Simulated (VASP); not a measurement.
**A VASP 6.6.1 single-point calculation on Cs$_{2}$O**

INCAR

```
LREAL = .FALSE.
LCHARG = .FALSE.
NELM = 60
ISIF = 2
NBANDS = 19
ENCUT = 520
LASPH = .TRUE.
SIGMA = 0.02
IBRION = -1
EDIFF = 1E-7
NSW = 0
PREC = Accurate
LWAVE = .FALSE.
ISMEAR = -1
GGA = PE
```

KPOINTS

```
KPOINTS created by Atomic Simulation Environment
0
Monkhorst-Pack
6 6 6
0 0 0
```

POSCAR

```
O  Cs
 1.0000000000000000
     0.0599269897000000    3.6555463715999998    3.6555463715999998
     3.6555463715999998    0.0599269897000000    3.6555463715999998
     3.6555463715999998    3.6555463715999998    0.0599269897000000
 O   Cs
   1   2
Cartesian
 -0.0000000000000000  0.0000000000000000 -0.0000000000000000
  1.8467183308875825  1.8467183308875825  1.8467183308875825
  5.5243014020124184  5.5243014020124184  5.5243014020124184
```

The recommended PBE PAW datasets give the neutral cell 24 valence electrons.

Command

```
mpirun -np 1 vasp_std
```

Question: Predict the outcome of this run.

Answer: It converged. Results: gap between bands v and c on the k mesh 1.80 eV; least direct gap on the k mesh 1.98 eV; pressure 0.4 GPa. Band v is the last that the valence electrons fill when counted band by band, and c is the next.

OSZICAR

```
N       E                     dE             d eps       ncg     rms          rms(c)
DAV:   1     0.146779078313E+03    0.14678E+03   -0.10184E+04  1064   0.107E+03
DAV:   2    -0.352429622897E+01   -0.15030E+03   -0.14550E+03  1407   0.198E+02
DAV:   3    -0.143211140541E+02   -0.10797E+02   -0.10771E+02  1219   0.602E+01
DAV:   4    -0.144093234682E+02   -0.88209E-01   -0.88172E-01  1425   0.604E+00
DAV:   5    -0.144098217087E+02   -0.49824E-03   -0.49822E-03  1253   0.428E-01    0.107E+01
DAV:   6    -0.977147082865E+01    0.46384E+01   -0.31387E+01  1161   0.277E+01    0.632E+00
DAV:   7    -0.946267881184E+01    0.30879E+00   -0.37050E+00  1181   0.889E+00    0.208E+00
DAV:   8    -0.932975659976E+01    0.13292E+00   -0.11463E+00  1192   0.516E+00    0.994E-01
DAV:   9    -0.929357513582E+01    0.36181E-01   -0.36770E-01  1311   0.189E+00    0.449E-01
DAV:  10    -0.930202345162E+01   -0.84483E-02   -0.14589E-01  1178   0.121E+00    0.547E-01
DAV:  11    -0.929499682501E+01    0.70266E-02   -0.47327E-02  1234   0.645E-01    0.456E-02
DAV:  12    -0.929550461135E+01   -0.50779E-03   -0.25356E-03  1172   0.204E-01    0.833E-02
DAV:  13    -0.929526044092E+01    0.24417E-03   -0.13400E-03  1202   0.104E-01    0.716E-03
DAV:  14    -0.929526705910E+01   -0.66182E-05   -0.51308E-05  1243   0.334E-02    0.526E-03
DAV:  15    -0.929526958323E+01   -0.25241E-05   -0.13822E-05  1202   0.129E-02    0.509E-03
DAV:  16    -0.929526856265E+01    0.10206E-05   -0.91404E-06  1399   0.871E-03    0.182E-03
DAV:  17    -0.929526852695E+01    0.35698E-07   -0.39920E-07   969   0.252E-03
   1 F= -.92952685E+01 E0= -.92952685E+01  d E =-.420194E-11
```

The shifted mesh misses Γ, so a band edge there is missed.

On sound settings PBE gives a gap of 1.61 eV on its mesh and a pressure of 0.4 GPa for the intended cell.

Timing: the VASP run behind this (3 atoms in its input) took 55 s (wall time) on one MPI rank of Intel Xeon Platinum 8488C. The host was shared, so the time is rough.
